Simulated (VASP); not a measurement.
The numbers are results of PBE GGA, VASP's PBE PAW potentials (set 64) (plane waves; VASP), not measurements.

VASP ran on this input.

INCAR:
```
SYSTEM = WN
PREC = Accurate; ENCUT = 500; LREAL = .FALSE.
LASPH = .TRUE.; ICHARG = 11
EDIFF = 1E-6; NELM = 100; ALGO = Normal
LMAXMIX = 6
ISMEAR = 0; SIGMA = 0.05
GGA = PE
LWAVE = .FALSE.; LCHARG = .FALSE.
```

### KPOINTS
```
k-points along high-symmetry lines
15
Line-mode
Reciprocal
  0.000000   0.000000   0.000000 ! GAMMA
  0.500000   0.000000   0.500000 ! X

  0.500000   0.000000   0.500000 ! X
  0.625000   0.250000   0.625000 ! U

  0.375000   0.375000   0.750000 ! K
  0.000000   0.000000   0.000000 ! GAMMA

  0.000000   0.000000   0.000000 ! GAMMA
  0.500000   0.500000   0.500000 ! L

  0.500000   0.500000   0.500000 ! L
  0.500000   0.250000   0.750000 ! W

  0.500000   0.250000   0.750000 ! W
  0.500000   0.000000   0.500000 ! X
```

### POSCAR
```
WN
1
    0.0000000000     2.1787457756     2.1787457756
    2.1787457756     0.0000000000     2.1787457756
    2.1787457756     2.1787457756     0.0000000000
N W
1 1
Direct
  0.5000000000   0.5000000000   0.5000000000
  0.0000000000   0.0000000000   0.0000000000
```

POTCAR, in this order: N W_sv (PBE.64 set). Program: vasp_std. Read from the step before: CHGCAR.

Output

OUTCAR:
```
 ion  position               nearest neighbor table
   1  0.500  0.500  0.500-   2 2.18   2 2.18   2 2.18   2 2.18   2 2.18   2 2.18
   2  0.000  0.000  0.000-   1 2.18   1 2.18   1 2.18   1 2.18   1 2.18   1 2.18
  LATTYP: Found a face centered cubic cell.
 ALAT       =     4.3574915512
 Subroutine PRICEL returns:
 Original cell was already a primitive cell.
 Subroutine GETGRP returns: Found 48 space group operations
The static configuration has the point symmetry O_h .
The dynamic configuration has the point symmetry O_h .
 Subroutine INISYM returns: Found 48 space group operations
   k-points           NKPTS =     90   k-points in BZ     NKDIM =     90   number of bands    NBANDS=     13
   number of dos      NEDOS =    301   number of ions     NIONS =      2
   total plane-waves  NPLWV =  13824
   dimension x,y,z NGX =    24 NGY =   24 NGZ =   24
   dimension x,y,z NGXF=    48 NGYF=   48 NGZF=   48
   ions per type =               1   1
   PREC   = accura    normal or accurate (medium, high low for compatibility)
   ISTART =      0    job   : 0-new  1-cont  2-samecut
   ICHARG =     11    charge: 1-file 2-atom 10-const
   ISPIN  =      1    spin polarized calculation?
   LNONCOLLINEAR =      F non collinear calculations
   LSORBIT =      F    spin-orbit coupling
   INIWAV =      1    electr: 0-lowe 1-rand  2-diag
   ENCUT  =  500.0 eV  36.75 Ry    6.06 a.u.   5.62  5.62  5.62*2*pi/ulx,y,z
   NELM   =    100;   NELMIN=  2; NELMDL= -5     # of ELM steps
   EDIFF  = 0.1E-05   stopping-criterion for ELM
   LREAL  =      F    real-space projection
   NLSPLINE    = F    spline interpolate recip. space projectors
   LMAXMIX     =    6 max onsite mixed and CHGCAR
   VOSKOWN=      0    Vosko Wilk Nusair interpolation
   EDIFFG = 0.1E-04   stopping-criterion for IOM
   NSW    =      0    number of steps for IOM
   NBLOCK =      1;   KBLOCK =      1    inner block; outer block
   IBRION =     -1    ionic relax: 0-MD 1-quasi-New 2-CG
   NFREE  =      0    steps in history (QN), initial steepest desc. (CG)
   ISIF   =      2    stress and relaxation
   ISYM   =      2    0-nonsym 1-usesym 2-fastsym
   TEIN   =    0.0    initial temperature
   TEBEG  =    0.0;   TEEND  =   0.0 temperature during run
...
```

OSZICAR:
```
       N       E                     dE             d eps       ncg     rms          rms(c)
DAV:   1     0.125751719837E+03    0.12575E+03   -0.10157E+04  2356   0.157E+03
DAV:   2    -0.147556262079E+02   -0.14051E+03   -0.13628E+03  2765   0.399E+02
DAV:   3    -0.193761159094E+02   -0.46205E+01   -0.45044E+01  2864   0.675E+01
DAV:   4    -0.194291947758E+02   -0.53079E-01   -0.52884E-01  2596   0.724E+00
DAV:   5    -0.194297521576E+02   -0.55738E-03   -0.55735E-03  2691   0.688E-01
DAV:   6    -0.194297640406E+02   -0.11883E-04   -0.11882E-04  2638   0.852E-02
DAV:   7    -0.194297642420E+02   -0.20139E-06   -0.20108E-06  2074   0.117E-02
   1 F= -.19429764E+02 E0= -.19428719E+02  d E =-.209076E-02
```

**OUTCAR**
```
 val. band max:       12.2151167941   @ k =   0.5000   0.3571   0.6429

 cond. band min:      12.2304075500   @ k =   0.0357   0.0000   0.0357



 k-point     1 :       0.0000    0.0000    0.0000
  band No.  band energies     occupation
      1     -62.7062      2.00000
      2     -26.6984      2.00000
      3     -26.6984      2.00000
      4     -26.6984      2.00000
      5      -6.2362      2.00000
      6       8.9934      2.00000
      7       8.9934      2.00000
      8       8.9934      2.00000
      9       9.9615      2.00000
     10       9.9615      2.00000
     11       9.9615      2.00000
     12      11.8649      2.00000
     13      11.8649      2.00000

 k-point     2 :       0.0357    0.0000    0.0357
  band No.  band energies     occupation
      1     -62.7055      2.00000
      2     -26.7065      2.00000
      3     -26.7012      2.00000
      4     -26.7012      2.00000
      5      -6.1967      2.00000
      6       8.5836      2.00000
      7       8.8304      2.00000
      8       8.8304      2.00000
      9       9.9046      2.00000
     10      10.1852      2.00000
     11      10.1852      2.00000
     12      11.8846      2.00000
     13      12.2304      0.77043

 k-point     3 :       0.0714    0.0000    0.0714
  band No.  band energies     occupation
      1     -62.7035      2.00000
      2     -26.7302      2.00000
      3     -26.7095      2.00000
      4     -26.7095      2.00000
      5      -6.0815      2.00000
      6       7.7411      2.00000
      7       8.5389      2.00000
      8       8.5389      2.00000
      9       9.7417      2.00000
     10      10.6562      2.00000
     11      10.6562      2.00000
     12      11.9430      2.00000
     13      12.8773      0.00000

 k-point     4 :       0.1071    0.0000    0.1071
  band No.  band energies     occupation
      1     -62.7003      2.00000
      2     -26.7679      2.00000
      3     -26.7228      2.00000
      4     -26.7228      2.00000
...
```

The density is held fixed in this step, so its total energy and stress have no physical meaning. Unless said otherwise, spin-orbit coupling is left out, though it shifts the bands of the heavy elements here.

The structure comes from a measured WN entry (Fm-3m) of the Crystallography Open Database, whose conditions weren't checked. It was relaxed first, which changed the volume by +17 %. The electron count is odd and the run is not spin-polarised, which forces a metal. VASP warned that the highest band is occupied, so more bands are needed.
